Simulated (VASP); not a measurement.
OSZICAR of a VASP run on B$_{31}$N$_{32}$Si:

OSZICAR:
```
...
RMM:   4    -0.555985462333E+03    0.16151E+00   -0.15829E+00   322   0.307E+00    0.338E+00
RMM:   5    -0.555995071652E+03   -0.96093E-02   -0.33630E-01   326   0.133E+00    0.114E+00
RMM:   6    -0.555994016423E+03    0.10552E-02   -0.94775E-02   322   0.704E-01    0.230E-01
RMM:   7    -0.555994049210E+03   -0.32787E-04   -0.15165E-02   326   0.284E-01    0.129E-01
RMM:   8    -0.555994284645E+03   -0.23544E-03   -0.41505E-03   328   0.131E-01    0.323E-02
RMM:   9    -0.555994327524E+03   -0.42879E-04   -0.78078E-04   335   0.534E-02    0.235E-02
RMM:  10    -0.555994340674E+03   -0.13150E-04   -0.14218E-04   298   0.240E-02    0.109E-02
RMM:  11    -0.555994341084E+03   -0.40960E-06   -0.38652E-05   225   0.124E-02
   2 F= -.55599434E+03 E0= -.55599434E+03  d E =0.240716E+01
       N       E                     dE             d eps       ncg     rms          rms(c)
DAV:   1    -0.559866160285E+03   -0.38718E+01   -0.82454E+02   330   0.775E+01    0.155E+01
RMM:   2    -0.561221609448E+03   -0.13554E+01   -0.19732E+01   322   0.120E+01    0.342E+00
RMM:   3    -0.561196281387E+03    0.25328E-01   -0.19757E+00   322   0.387E+00    0.326E+00
RMM:   4    -0.561151735288E+03    0.44546E-01   -0.50152E-01   322   0.175E+00    0.114E+00
RMM:   5    -0.561155092256E+03   -0.33570E-02   -0.60044E-02   325   0.646E-01    0.717E-01
RMM:   6    -0.561155610670E+03   -0.51841E-03   -0.17439E-02   322   0.298E-01    0.120E-01
RMM:   7    -0.561155518098E+03    0.92572E-04   -0.31473E-03   323   0.132E-01    0.101E-01
RMM:   8    -0.561155629389E+03   -0.11129E-03   -0.11294E-03   322   0.706E-02    0.538E-02
RMM:   9    -0.561155592910E+03    0.36479E-04   -0.33788E-04   320   0.392E-02    0.292E-02
RMM:  10    -0.561155607217E+03   -0.14307E-04   -0.13058E-04   301   0.213E-02    0.220E-02
RMM:  11    -0.561155600986E+03    0.62304E-05   -0.23346E-05   212   0.104E-02
   3 F= -.56115560E+03 E0= -.56115560E+03  d E =-.275410E+01
       N       E                     dE             d eps       ncg     rms          rms(c)
DAV:   1    -0.560988488479E+03    0.16712E+00   -0.13712E+02   348   0.335E+01    0.305E+00
RMM:   2    -0.561142681959E+03   -0.15419E+00   -0.27912E+00   322   0.463E+00    0.148E+00
RMM:   3    -0.561130955501E+03    0.11726E-01   -0.34865E-01   322   0.162E+00    0.859E-01
RMM:   4    -0.561127911646E+03    0.30439E-02   -0.71620E-02   325   0.643E-01    0.314E-01
RMM:   5    -0.561128456880E+03   -0.54523E-03   -0.83990E-03   324   0.240E-01    0.134E-01
RMM:   6    -0.561128611492E+03   -0.15461E-03   -0.20776E-03   332   0.101E-01    0.339E-02
RMM:   7    -0.561128634337E+03   -0.22845E-04   -0.36416E-04   331   0.403E-02    0.225E-02
RMM:   8    -0.561128639596E+03   -0.52591E-05   -0.57505E-05   249   0.170E-02
   4 F= -.56112864E+03 E0= -.56112864E+03  d E =0.269614E-01
       N       E                     dE             d eps       ncg     rms          rms(c)
DAV:   1    -0.561428286893E+03   -0.29965E+00   -0.36023E+01   338   0.171E+01    0.161E+00
RMM:   2    -0.561465659672E+03   -0.37373E-01   -0.71698E-01   322   0.234E+00    0.748E-01
RMM:   3    -0.561462779813E+03    0.28799E-02   -0.90521E-02   322   0.815E-01    0.432E-01
RMM:   4    -0.561461970325E+03    0.80949E-03   -0.18488E-02   325   0.325E-01    0.147E-01
RMM:   5    -0.561462095840E+03   -0.12551E-03   -0.20921E-03   324   0.121E-01    0.604E-02
RMM:   6    -0.561462132990E+03   -0.37151E-04   -0.57243E-04   333   0.513E-02    0.139E-02
RMM:   7    -0.561462138363E+03   -0.53727E-05   -0.87790E-05   266   0.198E-02
   5 F= -.56146214E+03 E0= -.56146214E+03  d E =-.306537E+00
       N       E                     dE             d eps       ncg     rms          rms(c)
DAV:   1    -0.561482782985E+03   -0.20650E-01   -0.20644E+01   354   0.129E+01    0.114E+00
RMM:   2    -0.561499849407E+03   -0.17066E-01   -0.38146E-01   322   0.170E+00    0.540E-01
RMM:   3    -0.561497854833E+03    0.19946E-02   -0.52738E-02   322   0.608E-01    0.280E-01
RMM:   4    -0.561497843256E+03    0.11577E-04   -0.98224E-03   323   0.240E-01    0.107E-01
RMM:   5    -0.561497908111E+03   -0.64855E-04   -0.12324E-03   325   0.917E-02    0.424E-02
RMM:   6    -0.561497930973E+03   -0.22862E-04   -0.30989E-04   331   0.382E-02    0.117E-02
RMM:   7    -0.561497934025E+03   -0.30521E-05   -0.53330E-05   242   0.154E-02
   6 F= -.56149793E+03 E0= -.56149793E+03  d E =-.357957E-01
       N       E                     dE             d eps       ncg     rms          rms(c)
DAV:   1    -0.561519379285E+03   -0.21448E-01   -0.30490E+00   354   0.496E+00    0.423E-01
RMM:   2    -0.561521830296E+03   -0.24510E-02   -0.56111E-02   322   0.651E-01    0.210E-01
RMM:   3    -0.561521508812E+03    0.32148E-03   -0.77340E-03   322   0.233E-01    0.111E-01
RMM:   4    -0.561521504560E+03    0.42516E-05   -0.14096E-03   323   0.911E-02    0.435E-02
RMM:   5    -0.561521513695E+03   -0.91348E-05   -0.17594E-04   323   0.349E-02    0.162E-02
RMM:   6    -0.561521517254E+03   -0.35590E-05   -0.44691E-05   240   0.145E-02
   7 F= -.56152152E+03 E0= -.56152152E+03  d E =-.593789E-01
       N       E                     dE             d eps       ncg     rms          rms(c)
DAV:   1    -0.561531803516E+03   -0.10290E-01   -0.32925E+00   362   0.520E+00    0.412E-01
RMM:   2    -0.561535019232E+03   -0.32157E-02   -0.56418E-02   322   0.660E-01    0.199E-01
RMM:   3    -0.561534982320E+03    0.36913E-04   -0.77118E-03   323   0.233E-01    0.115E-01
RMM:   4    -0.561534942200E+03    0.40120E-04   -0.15530E-03   324   0.921E-02    0.389E-02
RMM:   5    -0.561534961619E+03   -0.19420E-04   -0.24725E-04   335   0.361E-02    0.170E-02
RMM:   6    -0.561534963619E+03   -0.19997E-05   -0.48481E-05   238   0.149E-02
   8 F= -.56153496E+03 E0= -.56153496E+03  d E =-.134464E-01
       N       E                     dE             d eps       ncg     rms          rms(c)
DAV:   1    -0.561535491276E+03   -0.52966E-03   -0.10029E-01   372   0.908E-01    0.719E-02
RMM:   2    -0.561535589036E+03   -0.97759E-04   -0.17351E-03   322   0.115E-01    0.348E-02
RMM:   3    -0.561535587366E+03    0.16703E-05   -0.23432E-04   323   0.405E-02    0.202E-02
RMM:   4    -0.561535585662E+03    0.17036E-05   -0.48129E-05   248   0.162E-02
   9 F= -.56153559E+03 E0= -.56153559E+03  d E =-.140684E-01
       N       E                     dE             d eps       ncg     rms          rms(c)
DAV:   1    -0.561538569541E+03   -0.29822E-02   -0.76877E-01   348   0.250E+00    0.179E-01
RMM:   2    -0.561539269732E+03   -0.70019E-03   -0.11783E-02   322   0.302E-01    0.925E-02
RMM:   3    -0.561539270866E+03   -0.11332E-05   -0.18121E-03   325   0.109E-01    0.492E-02
RMM:   4    -0.561539276316E+03   -0.54500E-05   -0.34343E-04   325   0.426E-02    0.176E-02
RMM:   5    -0.561539281106E+03   -0.47905E-05   -0.58672E-05   252   0.169E-02
  10 F= -.56153928E+03 E0= -.56153928E+03  d E =-.369544E-02
       N       E                     dE             d eps       ncg     rms          rms(c)
DAV:   1    -0.561539285474E+03   -0.91587E-05   -0.14287E-03   372   0.108E-01    0.761E-03
RMM:   2    -0.561539286562E+03   -0.10878E-05   -0.20198E-05   200   0.124E-02    0.438E-03
RMM:   3    -0.561539286449E+03    0.11348E-06   -0.24637E-06   188   0.420E-03    0.239E-03
RMM:   4    -0.561539286389E+03    0.59666E-07   -0.28224E-07    77   0.177E-03
  11 F= -.56153929E+03 E0= -.56153929E+03  d E =-.370073E-02
       N       E                     dE             d eps       ncg     rms          rms(c)
DAV:   1    -0.561540175225E+03   -0.88878E-03   -0.31818E-01   340   0.161E+00    0.122E-01
RMM:   2    -0.561540414096E+03   -0.23887E-03   -0.46097E-03   322   0.187E-01    0.579E-02
RMM:   3    -0.561540411477E+03    0.26193E-05   -0.79061E-04   325   0.692E-02    0.295E-02
RMM:   4    -0.561540416624E+03   -0.51467E-05   -0.14831E-04   321   0.269E-02    0.122E-02
RMM:   5    -0.561540417780E+03   -0.11563E-05   -0.19564E-05   211   0.104E-02
  12 F= -.56154042E+03 E0= -.56154042E+03  d E =-.113139E-02
       N       E                     dE             d eps       ncg     rms          rms(c)
DAV:   1    -0.561540446152E+03   -0.29528E-04   -0.75888E-03   380   0.250E-01    0.185E-02
RMM:   2    -0.561540451240E+03   -0.50879E-05   -0.10556E-04   320   0.283E-02    0.904E-03
RMM:   3    -0.561540450820E+03    0.41958E-06   -0.17037E-05   196   0.104E-02    0.464E-03
RMM:   4    -0.561540450838E+03   -0.17742E-07   -0.28080E-06   186   0.376E-03
  13 F= -.56154045E+03 E0= -.56154045E+03  d E =-.116445E-02
       N       E                     dE             d eps       ncg     rms          rms(c)
DAV:   1    -0.561540694777E+03   -0.24396E-03   -0.87996E-02   340   0.847E-01    0.655E-02
RMM:   2    -0.561540780762E+03   -0.85985E-04   -0.14268E-03   322   0.106E-01    0.330E-02
RMM:   3    -0.561540779802E+03    0.95954E-06   -0.20993E-04   325   0.375E-02    0.185E-02
RMM:   4    -0.561540779530E+03    0.27178E-06   -0.43344E-05   234   0.151E-02
  14 F= -.56154078E+03 E0= -.56154078E+03  d E =-.328693E-03
       N       E                     dE             d eps       ncg     rms          rms(c)
DAV:   1    -0.561540796537E+03   -0.16735E-04   -0.35961E-03   372   0.172E-01    0.130E-02
RMM:   2    -0.561540799235E+03   -0.26979E-05   -0.55796E-05   271   0.207E-02    0.623E-03
RMM:   3    -0.561540798824E+03    0.41015E-06   -0.76864E-06   186   0.737E-03    0.322E-03
RMM:   4    -0.561540798776E+03    0.48531E-07   -0.16060E-06   182   0.284E-03
  15 F= -.56154080E+03 E0= -.56154080E+03  d E =-.347938E-03
```

**Question.** Which electronic solver shows in the log?

**Answer.** Each ionic step opens with blocked Davidson (DAV) and goes on with RMM-DIIS (RMM). The INCAR had ALGO = Fast.

**Question.** Can the final energy be trusted as converged?

**Answer.** Self-consistency was reached. It stopped with EDIFF = 1E-5, NELM = 100, NSW = 60 and EDIFFG = -0.03 after 15 ionic steps (PBE GGA, plane waves, VASP's PBE PAW potentials (set 64)).  The cell is charged, with a uniform compensating background. The supercell is sampled at Γ alone, which is coarse: total energies, pressure and levels can be off, energies of defects by several tenths of an eV.

The cell is a supercell with a defect, built from BN (zinc blende): Si_B, charge +1. The run is not spin-polarised, so no state with unpaired spins was tried.
